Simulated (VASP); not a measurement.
# XPS shifts in Ga4CuN3

Which atoms of Ga4CuN3 bind their core electrons more tightly, and does the hole change the order?

Calculated with VASP 6.6.1; PBEsol, spin-polarised from a ferromagnetic start; plane waves and PAW (Cu, Ga_d, N), in the first sound run; inputs show where later runs differ.

## (1) Starting point

The cell holds 8 atoms: 1 Cu, 4 Ga and 3 N. Its edges and angles: a = 6.420 Å, b = 6.420 Å, c = 14.632 Å, α = 90.0°, β = 90.0°, γ = 120.0°. It derives from GaN. In the sheet, Cu replaces an atom. Regions: centre, 4 atoms (1 Cu and 3 Ga); next shell, 3 atoms (3 N); far, 1 atom (1 Ga). Vacuum lies along c.

Coordinates:

```cif
data_structure
_symmetry_space_group_name_H-M 'P 1'
_symmetry_Int_Tables_number 1
_cell_length_a 6.4200
_cell_length_b 6.4200
_cell_length_c 14.6317
_cell_angle_alpha 90.000
_cell_angle_beta 90.000
_cell_angle_gamma 120.000
_cell_volume 522.27
loop_
_atom_site_label
_atom_site_type_symbol
_atom_site_fract_x
_atom_site_fract_y
_atom_site_fract_z
_atom_site_occupancy
Cu1 Cu 0.83107 0.66325 0.52159 1
Ga2 Ga 0.66588 0.83465 0.48067 1
Ga3 Ga 0.16707 0.33414 0.48002 1
Ga4 Ga 0.66862 0.33695 0.47980 1
Ga5 Ga 0.16397 0.83211 0.47928 1
N6 N 0.33232 0.16416 0.48027 1
N7 N 0.33314 0.66304 0.47983 1
N8 N 0.82715 0.16319 0.47841 1
```

## (2) Relaxation

The atoms are relaxed first inside the given cell, which is kept (ISIF = 0), since local probes depend on the positions.

INCAR

```
SYSTEM = Ga4CuN3
PREC = Normal
ENCUT = 400
EDIFF = 1E-05
NELM = 100
ISMEAR = 0
SIGMA = 0.1
LREAL = Auto
ALGO = Fast
GGA = PS
NBANDS = 53
ISPIN = 2
MAGMOM = 0.6 0.3 0 0.3 0.3 0 0 0
LASPH = .TRUE.
LMAXMIX = 4
LORBIT = 11
LWAVE = .FALSE.
LCHARG = .FALSE.
NCORE = 4
IBRION = 2
NSW = 50
ISIF = 0
EDIFFG = -0.05
```

POSCAR

```
Ga4CuN3
1.0
    6.4200000000      0.0000000000      0.0000000000
   -3.2100000000      5.5598830923      0.0000000000
    0.0000000000      0.0000000000     14.6316949909
Cu Ga N
1 4 3
Direct
    0.8310743340      0.6632472250      0.5215865280
    0.6658777310      0.8346548770      0.4806674370
    0.1670725330      0.3341393180      0.4800205280
    0.6686150710      0.3369490980      0.4797969700
    0.1639725170      0.8321066780      0.4792849590
    0.3323244740      0.1641563580      0.4802715780
    0.3331445960      0.6630401120      0.4798324320
    0.8271517030      0.1631876250      0.4784134720
```

KPOINTS

```
Automatic mesh
0
Gamma
3 3 1
0 0 0
```

The projector-augmented-wave data sets are Cu, Ga_d and N (PBE family, release 64).

Started as:

```sh
mpirun -np 4 vasp_std
```

Output:

```text
[banner, memory and clock lines left out]
running    4 mpi-ranks, on    1 nodes
 distrk:  each k-point on    4 cores,    1 groups
 distr:  one band on    4 cores,    1 groups

 POSCAR found type information on POSCAR CuGaN
 POSCAR found :  3 types and       8 ions
|                                                                             |
|               ----> ADVICE to this user running VASP <----                  |
|                                                                             |
|     You have a (more or less) 'small supercell' and for smaller cells       |
|     it is recommended to use the reciprocal-space projection scheme!        |
|     The real-space optimization is not efficient for small cells and it     |
|     is also less accurate ...                                               |
|     Therefore, set LREAL=.FALSE. in the INCAR file.                         |
|                                                                             |

|                                                                             |
|               ----> ADVICE to this user running VASP <----                  |
|                                                                             |
|     You enforced a specific xc type in the INCAR file but a different       |
|     [... a line on the potential file left out ...]
|     I HOPE YOU KNOW WHAT YOU ARE DOING!                                     |
|                                                                             |

 LDA part: xc-table for (Slater+PW92), standard interpolation
 POSCAR, INCAR and KPOINTS ok, starting setup
 FFT: planning ... GRIDC
 FFT: planning ... GRID_SOFT
 FFT: planning ... GRID
 WAVECAR not read
 entering main loop
       N       E                     dE             d eps       ncg     rms          rms(c)
DAV:   1     0.611035445740E+03    0.61104E+03   -0.30603E+04  1124   0.122E+03
DAV:   2     0.757839860671E+02   -0.53525E+03   -0.50006E+03  1252   0.322E+02
DAV:   3    -0.375861550913E+02   -0.11337E+03   -0.11005E+03  1448   0.153E+02
DAV:   4    -0.475498541182E+02   -0.99637E+01   -0.98467E+01  1443   0.469E+01
DAV:   5    -0.478857681432E+02   -0.33591E+00   -0.33505E+00  1470   0.891E+00    0.193E+01
RMM:   6    -0.408077226820E+02    0.70780E+01   -0.51851E+01  1217   0.389E+01    0.101E+01
RMM:   7    -0.379912366148E+02    0.28165E+01   -0.17538E+01  1160   0.282E+01    0.431E+00
RMM:   8    -0.379664432023E+02    0.24793E-01   -0.15565E+00  1460   0.413E+00    0.286E+00
RMM:   9    -0.379324956099E+02    0.33948E-01   -0.36665E-01  1292   0.339E+00    0.867E-01
RMM:  10    -0.379515196164E+02   -0.19024E-01   -0.13448E-01  1293   0.205E+00    0.512E-01
RMM:  11    -0.379861889956E+02   -0.34669E-01   -0.64496E-02  1454   0.105E+00    0.355E-01
RMM:  12    -0.380231808791E+02   -0.36992E-01   -0.20216E-02  1193   0.696E-01    0.218E-01
RMM:  13    -0.380218274805E+02    0.13534E-02   -0.13017E-02  1224   0.471E-01    0.134E-01
RMM:  14    -0.380224155091E+02   -0.58803E-03   -0.44446E-03  1349   0.232E-01    0.670E-02
RMM:  15    -0.380234347256E+02   -0.10192E-02   -0.37834E-03  1178   0.239E-01    0.890E-02
RMM:  16    -0.380235824238E+02   -0.14770E-03   -0.10641E-03  1047   0.146E-01    0.474E-02
RMM:  17    -0.380240715907E+02   -0.48917E-03   -0.83722E-04  1133   0.977E-02    0.241E-02
RMM:  18    -0.380254542808E+02   -0.13827E-02   -0.30533E-04   949   0.782E-02    0.251E-02
RMM:  19    -0.380265858129E+02   -0.11315E-02   -0.24513E-04   948   0.516E-02    0.124E-02
RMM:  20    -0.380271496111E+02   -0.56380E-03   -0.13010E-04   878   0.276E-02    0.632E-03
RMM:  21    -0.380273428998E+02   -0.19329E-03   -0.47583E-05   797   0.206E-02    0.437E-03
RMM:  22    -0.380274298843E+02   -0.86984E-04   -0.21063E-05   748   0.137E-02    0.152E-03
RMM:  23    -0.380274572587E+02   -0.27374E-04   -0.92414E-06   669   0.981E-03    0.123E-03
RMM:  24    -0.380274708383E+02   -0.13580E-04   -0.40524E-06   506   0.699E-03    0.571E-04
RMM:  25    -0.380274754426E+02   -0.46044E-05   -0.15422E-06   444   0.562E-03
   1 F= -.38027475E+02 E0= -.38020787E+02  d E =-.380275E+02  mag=     0.0002
 curvature:   0.00 expect dE= 0.000E+00 dE for cont linesearch  0.000E+00
 trial: gam= 0.00000 g(F)=  0.755E+01 g(S)=  0.000E+00 ort = 0.000E+00 (trialstep = 0.100E+01)
 search vector abs. value=  0.755E+01
 bond charge predicted
       N       E                     dE             d eps       ncg     rms          rms(c)
DAV:   1    -0.242362316215E+01    0.35604E+02   -0.42164E+03  1164   0.659E+02    0.870E+00
RMM:   2    -0.342467173632E+02   -0.31823E+02   -0.35852E+02  1465   0.116E+02    0.552E+00
RMM:   3    -0.386056825394E+02   -0.43590E+01   -0.50003E+01  1408   0.481E+01    0.476E+00
RMM:   4    -0.390134458981E+02   -0.40776E+00   -0.10433E+01  1462   0.196E+01    0.344E+00
RMM:   5    -0.387246898569E+02    0.28876E+00   -0.20740E+00  1438   0.815E+00    0.187E+00
RMM:   6    -0.386185377646E+02    0.10615E+00   -0.54213E-01  1351   0.500E+00    0.784E-01
RMM:   7    -0.386236761587E+02   -0.51384E-02   -0.32848E-01  1173   0.453E+00    0.511E-01
RMM:   8    -0.386262032881E+02   -0.25271E-02   -0.94858E-02  1529   0.177E+00    0.307E-01
RMM:   9    -0.386236595769E+02    0.25437E-02   -0.18595E-02  1395   0.938E-01    0.119E-01
RMM:  10    -0.386242376041E+02   -0.57803E-03   -0.69219E-03  1480   0.499E-01    0.385E-02
RMM:  11    -0.386244541160E+02   -0.21651E-03   -0.15940E-03  1417   0.244E-01    0.225E-02
RMM:  12    -0.386246591752E+02   -0.20506E-03   -0.55507E-04  1431   0.117E-01    0.172E-02
RMM:  13    -0.386246897065E+02   -0.30531E-04   -0.10872E-04  1080   0.730E-02    0.630E-03
RMM:  14    -0.386248203938E+02   -0.13069E-03   -0.11149E-04  1005   0.628E-02    0.108E-02
RMM:  15    -0.386248551166E+02   -0.34723E-04   -0.29786E-05   717   0.277E-02    0.986E-03
RMM:  16    -0.386248985236E+02   -0.43407E-04   -0.49415E-05   824   0.392E-02    0.648E-03
RMM:  17    -0.386249077818E+02   -0.92582E-05   -0.11319E-05   700   0.195E-02
   2 F= -.38624908E+02 E0= -.38624603E+02  d E =-.597432E+00  mag=    -0.0000
[... from here on, the cycles between the ionic steps are left out ...]
   3 F= -.39741308E+02 E0= -.39735039E+02  d E =-.171383E+01  mag=     0.0000
   4 F= -.39972618E+02 E0= -.39966349E+02  d E =-.231310E+00  mag=     0.0000
   5 F= -.39976532E+02 E0= -.39970263E+02  d E =-.235224E+00  mag=    -0.0000
   6 F= -.40194743E+02 E0= -.40188474E+02  d E =-.218211E+00  mag=    -0.0000
   7 F= -.40502475E+02 E0= -.40495787E+02  d E =-.525944E+00  mag=    -0.0000
   8 F= -.40522683E+02 E0= -.40514335E+02  d E =-.546152E+00  mag=    -0.0000
   9 F= -.40564008E+02 E0= -.40554474E+02  d E =-.413251E-01  mag=    -0.0000
  10 F= -.40613923E+02 E0= -.40604797E+02  d E =-.912398E-01  mag=    -0.0000
  11 F= -.40652235E+02 E0= -.40644068E+02  d E =-.383121E-01  mag=    -0.0000
  12 F= -.40659210E+02 E0= -.40651453E+02  d E =-.452865E-01  mag=    -0.0000
  13 F= -.40690746E+02 E0= -.40683449E+02  d E =-.315362E-01  mag=    -0.0000
  14 F= -.40699497E+02 E0= -.40692392E+02  d E =-.402873E-01  mag=     0.0000
  15 F= -.40712346E+02 E0= -.40705248E+02  d E =-.128488E-01  mag=    -0.0000
  16 F= -.40712786E+02 E0= -.40705690E+02  d E =-.132890E-01  mag=    -0.0000
  17 F= -.40712778E+02 E0= -.40705679E+02  d E =-.132807E-01  mag=    -0.0000
  18 F= -.40715972E+02 E0= -.40708949E+02  d E =-.319428E-02  mag=    -0.0000
  19 F= -.40715970E+02 E0= -.40708940E+02  d E =-.319185E-02  mag=    -0.0000
  20 F= -.40715979E+02 E0= -.40708951E+02  d E =-.320091E-02  mag=    -0.0000
  21 F= -.40715976E+02 E0= -.40708948E+02  d E =-.319859E-02  mag=    -0.0000
  22 F= -.40717337E+02 E0= -.40710439E+02  d E =-.136078E-02  mag=     0.0000
  23 F= -.40717337E+02 E0= -.40710433E+02  d E =-.136098E-02  mag=     0.0000
  24 F= -.40717638E+02 E0= -.40710760E+02  d E =-.300412E-03  mag=     0.0000
  25 F= -.40717661E+02 E0= -.40710779E+02  d E =-.323758E-03  mag=     0.0000
  26 F= -.40717661E+02 E0= -.40710779E+02  d E =-.323582E-03  mag=     0.0000
  27 F= -.40717665E+02 E0= -.40710782E+02  d E =-.327370E-03  mag=     0.0000
 curvature:  -0.07 expect dE=-0.231E-04 dE for cont linesearch -0.205E-06
 trial: gam= 0.52060 g(F)=  0.343E-03 g(S)=  0.000E+00 ort = 0.539E-04 (trialstep = 0.108E+01)
 search vector abs. value=  0.658E-03
 bond charge predicted
       N       E                     dE             d eps       ncg     rms          rms(c)
DAV:   1    -0.407175365594E+02    0.12648E-03   -0.14106E-01  1070   0.175E+00    0.351E-02
RMM:   2    -0.407178480686E+02   -0.31151E-03   -0.33545E-03  1458   0.426E-01    0.165E-02
RMM:   3    -0.407179474256E+02   -0.99357E-04   -0.10038E-03  1390   0.204E-01    0.172E-02
RMM:   4    -0.407179600167E+02   -0.12591E-04   -0.15954E-04  1224   0.840E-02    0.121E-02
RMM:   5    -0.407179618365E+02   -0.18198E-05   -0.31750E-05   768   0.452E-02
  28 F= -.40717962E+02 E0= -.40711077E+02  d E =-.297188E-03  mag=     0.0000
 trial-energy change:   -0.000297  1 .order   -0.000272   -0.000400   -0.000143
 step:   1.6762(harm=  1.6762)  dis= 0.00613  next Energy=   -40.717976 (dE=-0.311E-03)
 reached required accuracy - stopping structural energy minimisation
```

It took 13 min on 4 MPI ranks of Intel Xeon Platinum 8175M at 2.50GHz (Skylake/Cascade Lake), shared host; peak memory 0.76 GiB.

Lines that name or quote the potential files are left out of all logs, and their timing lines are given in words.

OUTCAR, selected parts (step 2):

```text
ion  position               nearest neighbor table
   1  0.831  0.663  0.522-   4 1.91   5 1.95   2 1.97
   2  0.666  0.835  0.481-   8 1.83   7 1.85   1 1.97
   3  0.167  0.334  0.480-   7 1.83   6 1.86   8 1.89
   4  0.669  0.337  0.480-   8 1.85   6 1.87   1 1.91
   5  0.164  0.832  0.479-   6 1.85   7 1.88   1 1.95
   6  0.332  0.164  0.480-   5 1.85   3 1.86   4 1.87
   7  0.333  0.663  0.480-   3 1.83   2 1.85   5 1.88
   8  0.827  0.163  0.478-   2 1.83   4 1.85   3 1.89

  LATTYP: Found a hexagonal cell.
 ALAT       =     6.4200000000
 C/A-ratio  =     2.2790802167

 Subroutine GETGRP returns: Found  1 space group operations
 (whereof  1 operations were pure point group operations)

The static configuration has the point symmetry C_1 .

 Found      5 irreducible k-points:

   k-points           NKPTS =      5   k-points in BZ     NKDIM =      5   number of bands    NBANDS=     53

   dimension x,y,z NGX =    32 NGY =   32 NGZ =   72
   dimension x,y,z NGXF=    64 NGYF=   64 NGZF=  144

   ENCUT  =  400.0 eV  29.40 Ry    5.42 a.u.  10.47 10.47 23.86*2*pi/ulx,y,z

   NELECT =      78.0000    total number of electrons

 k-points in reciprocal lattice and weights: Automatic mesh
   0.00000000  0.00000000  0.00000000       0.111
   0.33333333 -0.00000000  0.00000000       0.222
   0.00000000  0.33333333  0.00000000       0.222
  -0.33333333  0.33333333  0.00000000       0.222
   0.33333333  0.33333333  0.00000000       0.222

 average (electrostatic) potential at core
       1 -73.2691       2 -71.9207       3 -72.0478       4 -71.9068       5 -71.9094
       6 -70.7097       7 -70.7060       8 -70.7042

 E-fermi :  -1.7189

 spin component 1
 k-point     1 :       0.0000    0.0000    0.0000
  band No.  band energies     occupation
    ...
     34      -4.8722      1.00000
     35      -4.6392      1.00000
     36      -4.6113      1.00000
     37      -3.8976      1.00000
     38      -3.8927      1.00000
     39      -1.5917      0.03609
     40      -1.0692      0.00000
     41      -0.9477      0.00000
     42      -0.2983      0.00000
     43       0.7650      0.00000
    ...

 k-point     2 :       0.3333   -0.0000    0.0000
  band No.  band energies     occupation
    ...
     35      -4.7565      1.00000
     36      -4.7304      1.00000
     37      -4.3127      1.00000
     38      -4.0086      1.00000
     39      -2.2415      1.00000
     40      -1.3330      0.00000
     41      -1.1240      0.00000
     42       0.7523      0.00000
     43       1.1850      0.00000
     44       1.2972      0.00000
    ...

 k-point     3 :       0.0000    0.3333    0.0000
  band No.  band energies     occupation
    ...
     35      -4.7538      1.00000
     36      -4.7332      1.00000
     37      -4.3113      1.00000
     38      -4.0104      1.00000
     39      -2.2414      1.00000
     40      -1.3283      0.00000
     41      -1.1184      0.00000
     42       0.7518      0.00000
     43       1.1895      0.00000
     44       1.2935      0.00000
    ...

 k-point     4 :      -0.3333    0.3333    0.0000
  band No.  band energies     occupation
    ...
     35      -4.7760      1.00000
     36      -4.7420      1.00000
     37      -4.3167      1.00000
     38      -3.9947      1.00000
     39      -2.2942      1.00000
     40      -1.2951      0.00000
     41      -1.0600      0.00000
     42       0.8026      0.00000
     43       1.1445      0.00000
     44       1.3088      0.00000
    ...

 k-point     5 :       0.3333    0.3333    0.0000
  band No.  band energies     occupation
    ...
     35      -4.9674      1.00000
     36      -4.9507      1.00000
     37      -4.7196      1.00000
     38      -3.7457      1.00000
     39      -2.1898      1.00000
     40      -1.7157      0.48195
     41      -1.3486      0.00000
     42       1.0898      0.00000
     43       1.2874      0.00000
     44       1.5185      0.00000
    ...

 spin component 2
 k-point     1 :       0.0000    0.0000    0.0000
  band No.  band energies     occupation
    ...
     34      -4.8722      1.00000
     35      -4.6392      1.00000
     36      -4.6113      1.00000
     37      -3.8976      1.00000
     38      -3.8927      1.00000
     39      -1.5917      0.03609
     40      -1.0692      0.00000
     41      -0.9477      0.00000
     42      -0.2983      0.00000
     43       0.7650      0.00000
    ...

  energy-cutoff  :      400.00
  volume of cell :      522.27
      direct lattice vectors                 reciprocal lattice vectors
     6.420000000  0.000000000  0.000000000     0.155763240  0.089929948  0.000000000
    -3.210000000  5.559883092  0.000000000     0.000000000  0.179859897  0.000000000
     0.000000000  0.000000000 14.631694991     0.000000000  0.000000000  0.068344782

 POSITION                                       TOTAL-FORCE (eV/Angst)
 -----------------------------------------------------------------------------------
      3.20782      3.69787      8.36730        -0.003557      0.009248      0.013128
      1.53420      4.66639      7.13098        -0.015064     -0.000724      0.016983
     -0.00126      1.84495      6.86316         0.007365     -0.021038     -0.002194
      3.20942      1.80288      7.03164         0.018836     -0.020678     -0.020296
     -1.56805      4.64591      7.03728         0.002571      0.016243     -0.012835
      1.59914      0.92115      6.77997        -0.019331     -0.002102     -0.019138
     -0.00171      3.69198      6.78483         0.016123      0.014310      0.007305
      4.81866      0.92103      6.77398        -0.006943      0.004741      0.017048
 -----------------------------------------------------------------------------------
    total drift:                                0.000383      0.000704     -0.074342

  FREE ENERGIE OF THE ION-ELECTRON SYSTEM (eV)
  ---------------------------------------------------
  free  energy   TOTEN  =       -40.7179618365 eV

  energy  without entropy=      -40.7041919335  energy(sigma->0) =      -40.71107688

 reached required accuracy - stopping structural energy minimisation

 total charge
# of ion       s       p       d       tot
------------------------------------------
    1        0.531   0.260   9.225  10.016
    2        0.931   0.817  10.093  11.841
    3        0.833   0.900  10.158  11.891
    4        0.932   0.811  10.091  11.833
    5        0.932   0.811  10.091  11.834
    6        1.259   2.409   0.000   3.668
    7        1.259   2.411   0.000   3.670
    8        1.259   2.410   0.000   3.669
--------------------------------------------------
tot          7.935  10.830  49.657  68.422

 magnetization (x)
# of ion       s       p       d       tot
------------------------------------------
    1        0.000   0.000   0.000   0.000
    2        0.000   0.000   0.000   0.000
    3        0.000   0.000  -0.000   0.000
    4        0.000   0.000  -0.000   0.000
    5       -0.000   0.000  -0.000   0.000
    6       -0.000  -0.000   0.000  -0.000
    7        0.000   0.000   0.000   0.000
    8       -0.000  -0.000   0.000  -0.000
--------------------------------------------------
tot         -0.000  -0.000   0.000  -0.000
```

CONTCAR:

```
Ga4CuN3
   1.00000000000000
     6.4199999999999999    0.0000000000000000    0.0000000000000000
    -3.2100000000000000    5.5598830922999998    0.0000000000000000
     0.0000000000000000    0.0000000000000000   14.6316949908999998
  Cu              Ga              N
     1     4     3
Direct
     0.8322095777980016    0.6650991759625526    0.5718613645627872
     0.6586203507303364    0.8392968820480036    0.4873650415292448
     0.1657198899299394    0.3318318642554690    0.4690608425680733
     0.6620420000995555    0.3242650072284837    0.4805758293017476
     0.1735621187481767    0.8356135866314154    0.4809614846057897
     0.3319266820673597    0.1656786736083201    0.4633752515909492
     0.3317539374904180    0.6640393568104874    0.4637079057414719
     0.8333984021362117    0.1656567444552602    0.4629661840999361
```

The moments of the start collapse, so the state is non-magnetic; other starts or orders were not tried. The PAW data sets were made with PBE, which is usual practice but a small mismatch for other functionals.

The steps of the relaxation (22 of 28):

| step | energy less that of the first step (eV) | largest force (eV/Å) |
| --- | --- | --- |
| 1 | 0.0000 | 7.3513 |
| 2 | -0.5974 | 4.7804 |
| 4 | -1.9451 | 1.5202 |
| 5 | -1.9491 | 1.4815 |
| 6 | -2.1673 | 1.1814 |
| 7 | -2.4750 | 1.4866 |
| 9 | -2.5365 | 1.3838 |
| 10 | -2.5864 | 0.5989 |
| 11 | -2.6248 | 0.4485 |
| 13 | -2.6633 | 0.3311 |
| 14 | -2.6720 | 0.2900 |
| 15 | -2.6849 | 0.2634 |
| 16 | -2.6853 | 0.1775 |
| 18 | -2.6885 | 0.0950 |
| 19 | -2.6885 | 0.0866 |
| 20 | -2.6885 | 0.0909 |
| 22 | -2.6899 | 0.0659 |
| 23 | -2.6899 | 0.0647 |
| 24 | -2.6902 | 0.0676 |
| 25 | -2.6902 | 0.0507 |
| 27 | -2.6902 | 0.0522 |
| 28 | -2.6905 | 0.0346 |

The atoms that moved most (Å):

| atom | dx | dy | dz | length |
| --- | --- | --- | --- | --- |
| Cu1 | 0.001 | 0.010 | 0.736 | 0.736 |
| N6 | -0.007 | 0.008 | -0.247 | 0.247 |
| N7 | -0.012 | 0.006 | -0.236 | 0.236 |
| N8 | 0.032 | 0.014 | -0.226 | 0.229 |
| Ga3 | -0.001 | -0.013 | -0.160 | 0.161 |
| Ga2 | -0.061 | 0.026 | 0.098 | 0.119 |
| Ga4 | -0.001 | -0.071 | 0.011 | 0.071 |
| Ga5 | 0.050 | 0.019 | 0.025 | 0.059 |

Final coordinates:

```xyz
8
Lattice="6.4200 0.0000 0.0000 -3.2100 5.5599 0.0000 0.0000 0.0000 14.6317" Properties=species:S:1:pos:R:3
Cu    3.2078    3.6979    8.3673
Ga    1.5342    4.6664    7.1310
Ga   -0.0013    1.8449    6.8632
Ga    3.2094    1.8029    7.0316
Ga   -1.5681    4.6459    7.0373
N     1.5991    0.9212    6.7800
N    -0.0017    3.6920    6.7848
N     4.8187    0.9210    6.7740
```

Numbers from this step:

```yaml
free_energy_toten: -40.72 eV
energy_at_zero_smearing: -40.71 eV
fermi_energy: -1.719 eV
```

The spin moment in the PAW sphere vanishes on all atoms.

At PBEsol, with these data sets, the largest force is down to 0.035 eV/Å.

(Part 1 of 3 ends here.)

[Lines on the potential files, build, host, timing and source positions are cut from VASP's logs without a mark.]

[Logs are printed without paths, hosts, clocks, repeated set-up lines and the standing remarks that a program may print on its own settings, such as how far it seeks lower states.]

[Hosts, paths, dates, database ids (printed as entryN), source tags and the programs' standing remarks are cut or masked in the printed files.]
